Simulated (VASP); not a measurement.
A convergence study with VASP on CsCl (CsCl type): a few settings are varied, all else stays as given below, so the limit is that of these other settings. The cell's lengths are 1 % over those of the tabulated start and one atom is moved, so it is off equilibrium.

```
CELL_PARAMETERS angstrom
      4.16120     0.00000     0.00000
      0.00000     4.16120     0.00000
      0.00000     0.00000     4.16120
ATOMIC_POSITIONS crystal
  Cs 0.00000 0.00000 0.00000
  Cl 0.51456 0.50000 0.50000
```

The numbers are results of PBE GGA, VASP's PBE PAW potentials (set 64) (plane waves; VASP), not measurements. The last row used: 900 eV cut-off, 5×5×5 Γ-centred mesh, Gaussian smearing of 0.050 eV, potentials Cs_sv Cl_h.

Gaps are read on the run's mesh, which can miss a band edge. Energies of different potentials or hybrids have different zeros.

```
setting                         E (eV/atom)  pressure (GPa)  gap on the mesh (eV)  plane waves
------------------------------  -----------  --------------  --------------------  -----------
ENCUT = 300, POTCAR Cs_sv Cl        -3.2677             [?]                   [?]          867
ENCUT = 400, POTCAR Cs_sv Cl        -3.2677            0.54                 5.135         1357
ENCUT = 520, POTCAR Cs_sv Cl            [?]            0.54                 5.137         1951
ENCUT = 700, POTCAR Cs_sv Cl        -3.2679            0.58                 5.137         3048
ENCUT = 900, POTCAR Cs_sv Cl        -3.2677            0.57                 5.137         4429
ENCUT = 300, POTCAR Cs_sv Cl_h      -3.2751           -0.89                 5.120          867
ENCUT = 400, POTCAR Cs_sv Cl_h      -3.2679            0.19                 5.137         1357
ENCUT = 520, POTCAR Cs_sv Cl_h      -3.2683            0.53                 5.136         1951
ENCUT = 700, POTCAR Cs_sv Cl_h      -3.2684            0.57                 5.136         3048
ENCUT = 900, POTCAR Cs_sv Cl_h      -3.2683            0.57                 5.137         4429
```

Problem. Complete the blanks.

Solution. 
- ENCUT = 300, POTCAR Cs_sv Cl, pressure (GPa): 0.39
- ENCUT = 300, POTCAR Cs_sv Cl, gap on the mesh (eV): 5.134
- ENCUT = 520, POTCAR Cs_sv Cl, E (eV/atom): -3.2678

Left out are rungs that failed or repeat a setting and relaxations that didn't move; long series are thinned to 24 rows.

The compound is CsCl in the CsCl type structure. The cell was not relaxed at this level, it is distorted from the ideal structure.
